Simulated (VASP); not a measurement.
VASP runs on InAs (zinc blende) share one base input (PBE GGA, plane waves, VASP's PBE PAW potentials (set 64)) and change the settings named in each case.

File POSCAR:
```
InAs
1.0
  0.0000000000   3.0906000000   3.0906000000
  3.0906000000   0.0000000000   3.0906000000
  3.0906000000   3.0906000000   0.0000000000
In As
1 1
Cartesian
  0.0000000000   0.0000000000   0.0000000000
  1.5453000000   1.5453000000   1.5453000000
```

INCAR:
```
ENCUT=400   ! plane-wave cut-off (eV)
NELM=100   ! most electronic steps
ALGO=Normal   ! blocked Davidson
LMAXMIX=4
LCHARG=.False.
SIGMA=0.05   ! width (eV)
ISMEAR=0
EDIFF=1E-6
LWAVE=.False.
LASPH=.True.   ! aspherical one-centre terms
GGA=PE   ! PBE
LREAL=.False.
PREC=Accurate
SYSTEM=InAs
ISIF=2   ! forces and stress, cell fixed
```

File KPOINTS:
```
Regular mesh
0
G
 7 7 7
0 0 0
```

POTCAR, in this order: In_d As (PBE.64 set). Program: vasp_std.

| change | E(σ→0) (eV/atom) | pressure (GPa) | −TS (eV) | irreducible k-points |
|---|---|---|---|---|
| base run | -3.8560 | 0.17 | -0.0002 | 20 |
| KGAMMA = .TRUE., KSPACING = 0.16, KPOINTS file removed | -3.8597 | 0.14 | … | 72 |
| KGAMMA = .TRUE., KSPACING = 0.8, KPOINTS file removed | -3.6495 | 1.73 | -0.0029 | 4 |
| KGAMMA = .TRUE., KSPACING = 0.4, KPOINTS file removed | -3.8377 | 0.31 | -0.0006 | 10 |
| KGAMMA = .FALSE., KSPACING = 0.3, KPOINTS file removed | -3.8597 | 0.14 | … | 28 |
| KGAMMA = .TRUE., KSPACING = 0.5, KPOINTS file removed | -3.7968 | 0.63 | -0.0012 | 8 |

Q: What belongs in the gaps?

A: 
- KGAMMA = .TRUE., KSPACING = 0.16, KPOINTS file removed, −TS (eV): -0.0001
- KGAMMA = .FALSE., KSPACING = 0.3, KPOINTS file removed, −TS (eV): 0.0000

Unless said otherwise, spin-orbit coupling is left out, though it shifts the bands of the heavy elements here.

Left out are runs that ran out of time, are held back, or changed the cell or the kind of run, fixed moments of cells without a moment, rows past the twelfth, gaps on odd meshes, pressures of charged cells and columns that move by less than the noise.

The compound is InAs in the zinc blende structure. The cell was not relaxed at this level.
